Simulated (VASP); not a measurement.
Level of theory: PBE GGA, VASP's PBE PAW potentials (set 64) (plane waves; VASP).

A VASP calculation is set up with these files.

### INCAR
```
ALGO=Normal
EDIFF=1E-6
ENCUT=300
GGA=PE
ISIF=2
ISMEAR=-1
LASPH=.True.
LCHARG=.False.
LMAXMIX=4
LREAL=.False.
LWAVE=.False.
NELM=100
PREC=Accurate
SIGMA=0.1
SYSTEM=InAgTe2
```

**POSCAR**
```
InAgTe2
1
   -3.2206090000     3.2206090000     6.3698830000
    3.2206090000    -3.2206090000     6.3698830000
    3.2206090000     3.2206090000    -6.3698830000
In Ag Te
2 2 4
Direct
  0.5000000000   0.5000000000   0.0000000000
  0.2500000000   0.7500000000   0.5000000000
  0.0000000000   0.0000000000   0.0000000000
  0.7500000000   0.2500000000   0.5000000000
  0.3750000000   0.3713500000   0.4963500000
  0.6286500000   0.1250000000   0.0036500000
  0.8750000000   0.8786500000   0.5036500000
  0.1213500000   0.6250000000   0.9963500000
```

**KPOINTS**
```
kpoints
0
G
1 1 1
0 0 0
```

POTCAR, in this order: In_d Ag Te (PBE.64 set). Program: vasp_std.

The run wrote:

### OUTCAR
```
 ion  position               nearest neighbor table
   1  0.500  0.500  0.000-   8 2.79   6 2.79   7 2.79   5 2.79
   2  0.250  0.750  0.500-   5 2.79   6 2.79   7 2.79   8 2.79
   3  0.000  0.000  0.000-   5 2.77   6 2.77   7 2.77   8 2.77
   4  0.750  0.250  0.500-   5 2.77   6 2.77   7 2.77   8 2.77
   5  0.375  0.371  0.496-   3 2.77   4 2.77   2 2.79   1 2.79
   6  0.629  0.125  0.004-   3 2.77   4 2.77   1 2.79   2 2.79
   7  0.875  0.879  0.504-   3 2.77   4 2.77   2 2.79   1 2.79
   8  0.121  0.625  0.996-   3 2.77   4 2.77   1 2.79   2 2.79
  LATTYP: Found a body centered tetragonal cell.
 ALAT       =     6.4412180000
 C/A-ratio  =     1.9778504624
 Subroutine PRICEL returns:
 Original cell was already a primitive cell.
 Subroutine GETGRP returns: Found  8 space group operations
The static configuration has the point symmetry S_4 .
 The point group associated with its full space group is D_2d.
The dynamic configuration has the point symmetry S_4 .
 Subroutine INISYM returns: Found  8 space group operations
 Subroutine IBZKPT returns following result:
 Found      1 irreducible k-points:

 Following reciprocal coordinates:
            Coordinates               Weight
  0.000000  0.000000  0.000000      1.000000
   k-points           NKPTS =      1   k-points in BZ     NKDIM =      1   number of bands    NBANDS=     43
   number of dos      NEDOS =    301   number of ions     NIONS =      8
   total plane-waves  NPLWV = 110592
   dimension x,y,z NGX =    48 NGY =   48 NGZ =   48
   dimension x,y,z NGXF=    96 NGYF=   96 NGZF=   96
   ions per type =               2   2   4
   PREC   = accura    normal or accurate (medium, high low for compatibility)
   ISTART =      0    job   : 0-new  1-cont  2-samecut
   ICHARG =      2    charge: 1-file 2-atom 10-const
   ISPIN  =      1    spin polarized calculation?
   LNONCOLLINEAR =      F non collinear calculations
   LSORBIT =      F    spin-orbit coupling
   INIWAV =      1    electr: 0-lowe 1-rand  2-diag
   ENCUT  =  300.0 eV  22.05 Ry    4.70 a.u.  11.06 11.06 11.06*2*pi/ulx,y,z
   NELM   =    100;   NELMIN=  2; NELMDL= -5     # of ELM steps
   EDIFF  = 0.1E-05   stopping-criterion for ELM
   LREAL  =      F    real-space projection
   NLSPLINE    = F    spline interpolate recip. space projectors
   LMAXMIX     =    4 max onsite mixed and CHGCAR
   VOSKOWN=      0    Vosko Wilk Nusair interpolation
   EDIFFG = 0.1E-04   stopping-criterion for IOM
   NSW    =      0    number of steps for IOM
   NBLOCK =      1;   KBLOCK =      1    inner block; outer block
   IBRION =     -1    ionic relax: 0-MD 1-quasi-New 2-CG
   NFREE  =      0    steps in history (QN), initial steepest desc. (CG)
   ISIF   =      2    stress and relaxation
   ISYM   =      2    0-nonsym 1-usesym 2-fastsym
   TEIN   =    0.0    initial temperature
   TEBEG  =    0.0;   TEEND  =   0.0 temperature during run
   SMASS  =  -3.00    Nose mass-parameter (am)
   PSTRESS=    0.0 pullay stress
   NELECT =      72.0000    total number of electrons
   EFERMI =   0.00;   METHOD = LEGACY
   ISMEAR =    -1;   SIGMA  =   0.10  broadening in eV -4-tet -1-fermi 0-gaus
   IALGO  =     38    algorithm
   LDIAG  =      T    sub-space diagonalisation (order eigenvalues)
   IMIX   =      4    mixing-type and parameters
     AMIX     =   0.40;   BMIX     =  1.00
     AMIX_MAG =   1.60;   BMIX_MAG =  1.00
     AMIN     =   0.10
   GGA     = PE    functional components
   VOSKOWN =     0    Vosko Wilk Nusair interpolation
   LHFCALC =     F    Hartree Fock is set to
   LHFONE  =     F    Hartree Fock one center treatment
   AEXX    =    0.0000 exact exchange contribution
   IVDW    =     0    specifies the selected vdW correction
   LEPSILON=     F    determine dielectric tensor
   LRPA    =     F    only Hartree local field effects (RPA)
  energy-cutoff  :      300.00
  volume of cell :      264.28
...
```

File OSZICAR:
```
       N       E                     dE             d eps       ncg     rms          rms(c)
DAV:   1     0.458011646432E+03    0.45801E+03   -0.22580E+04    94   0.107E+03
DAV:   2     0.197172845821E+02   -0.43829E+03   -0.42731E+03    97   0.296E+02
DAV:   3    -0.222421623984E+02   -0.41959E+02   -0.41365E+02    97   0.114E+02
DAV:   4    -0.239626951097E+02   -0.17205E+01   -0.17130E+01   108   0.241E+01
DAV:   5    -0.240283923137E+02   -0.65697E-01   -0.65674E-01   140   0.451E+00    0.137E+01
DAV:   6    -0.231490485296E+02    0.87934E+00   -0.33331E+00    92   0.170E+01    0.898E+00
DAV:   7    -0.231267183083E+02    0.22330E-01   -0.11659E+00   116   0.574E+00    0.517E+00
DAV:   8    -0.231279999826E+02   -0.12817E-02   -0.47494E-02   116   0.110E+00    0.167E+00
DAV:   9    -0.231245416162E+02    0.34584E-02   -0.15208E-02   116   0.105E+00    0.647E-01
DAV:  10    -0.231246891857E+02   -0.14757E-03   -0.20784E-03   108   0.193E-01    0.483E-01
DAV:  11    -0.231250269164E+02   -0.33773E-03   -0.73576E-04   108   0.230E-01    0.274E-01
DAV:  12    -0.231252073418E+02   -0.18043E-03   -0.51582E-04   108   0.902E-02    0.111E-01
DAV:  13    -0.231252486303E+02   -0.41289E-04   -0.12139E-04   100   0.709E-02    0.652E-02
DAV:  14    -0.231252418455E+02    0.67848E-05   -0.15608E-05   108   0.278E-02    0.374E-02
DAV:  15    -0.231252405698E+02    0.12757E-05   -0.81553E-06    84   0.152E-02    0.175E-02
DAV:  16    -0.231252402931E+02    0.27671E-06   -0.73890E-07    76   0.571E-03
   1 F= -.23125240E+02 E0= -.22952142E+02  d E =-.346197E+00
```

**OUTCAR**
```
------------------------ aborting loop because EDIFF is reached ----------------------------------------
  FORCE on cell =-STRESS in cart. coord.  units (eV):
  Direction    XX          YY          ZZ          XY          YZ          ZX
  --------------------------------------------------------------------------------------
  Total       11.5844646     11.5844646      0.1727778      0.0000000      0.0000000      0.0000000
  in kB       70.2294225     70.2294225      1.0474446      0.0000000      0.0000000      0.0000000
  external PRESSURE =      47.1687632 kB  Pullay stress =       0.0000000 kB
  volume of cell :      264.28
      direct lattice vectors                 reciprocal lattice vectors
    -3.220609000  3.220609000  6.369883000     0.000000000  0.155250141  0.078494377
     3.220609000 -3.220609000  6.369883000     0.155250141  0.000000000  0.078494377
     3.220609000  3.220609000 -6.369883000     0.155250141  0.155250141  0.000000000
  FREE ENERGIE OF THE ION-ELECTRON SYSTEM (eV)
  ---------------------------------------------------
  free  energy   TOTEN  =       -23.1252402931 eV

  energy  without entropy=      -22.7790428078  energy(sigma->0) =      -22.95214155
```
(Selected blocks of OUTCAR.)

OUTCAR:
```
 val. band max:        4.6330828284   @ k =   0.0000   0.0000   0.0000

 cond. band min:       4.8560707969   @ k =   0.0000   0.0000   0.0000


 Fermi energy:         4.7968708814

 k-point     1 :       0.0000    0.0000    0.0000
  band No.  band energies     occupation
      1     -10.2261      2.00000
      2     -10.2261      2.00000
      3     -10.2171      2.00000
      4     -10.1448      2.00000
      5     -10.1428      2.00000
      6     -10.1428      2.00000
      7     -10.0931      2.00000
      8     -10.0822      2.00000
      9     -10.0765      2.00000
     10     -10.0701      2.00000
     11      -7.1493      2.00000
     12      -5.9840      2.00000
     13      -5.9840      2.00000
     14      -5.9713      2.00000
     15      -1.6675      2.00000
     16      -0.5183      2.00000
     17       0.0952      2.00000
     18       0.2144      2.00000
     19       0.2144      2.00000
     20       0.2452      2.00000
     21       0.5110      2.00000
     22       0.5406      2.00000
     23       0.5931      2.00000
     24       0.5931      2.00000
     25       0.7813      2.00000
     26       0.7920      2.00000
     27       1.0241      2.00000
     28       1.5790      2.00000
     29       1.5790      2.00000
     30       2.0175      2.00000
     31       2.2699      2.00000
     32       2.6578      2.00000
     33       2.6578      2.00000
     34       4.5734      1.80658
     35       4.5734      1.80658
     36       4.6331      1.67449
     37       4.8561      0.71235
     38       6.6286      0.00000
     39       6.6662      0.00000
     40       8.1185      0.00000
     41       8.1185      0.00000
     42       8.4055      0.00000
     43       8.6888      0.00000
```

At this cut-off the stress carries a Pulay error, which pulls relaxed volumes low. Unless said otherwise, spin-orbit coupling is left out, though it shifts the bands of the heavy elements here.

The structure comes from a computed database's InAgTe2 entry; how it stands against other phases isn't given here. The cell was not relaxed at this level. The k-mesh is coarse (spacing up to 1.38 per Å, 2π included), so the numbers may not be converged in it. The run is one of a series of settings (KPOINTS 1×1×1 Γ-centred mesh against the base run), some of them coarse on purpose.
